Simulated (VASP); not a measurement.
Data:

```xyz
4
Lattice="3.0830 0.0000 0.0000 0.0000 3.0830 0.0000 0.0000 0.0000 4.3600" Properties=species:S:1:pos:R:3 pbc="T T T"
Si     0.0000     0.0000     0.0000
Si     1.5415     1.5415     2.1800
C      1.5415     0.0000     1.0900
C      0.0000     1.5415     3.2700
```

All values below come from PBEsol GGA, VASP's PBE PAW potentials (set 64) (plane waves; VASP). Settings: 520 eV cut-off, 7×7×5 Γ-centred mesh, Gaussian smearing of 0.050 eV, potentials Si C.

### Question
Predict the energy per atom (σ→0), band gap (on the k-mesh).

### Answer

```
Property                           Value
------------------------  --------------
band gap (on the k-mesh)         1.23 eV
energy per atom (σ→0)     -7.957 eV/atom
```

The absolute energy has meaning only against runs of the same code, potentials and settings.

The compound is SiC in the zinc blende structure. The relaxation at this level stopped after one ionic step, so the cell is still the starting one, with a pressure of -0.13 GPa. In this doubled cell both band edges lie at Γ, but only because the zone is folded: in the primitive cell the gap is indirect, from Γ to X.
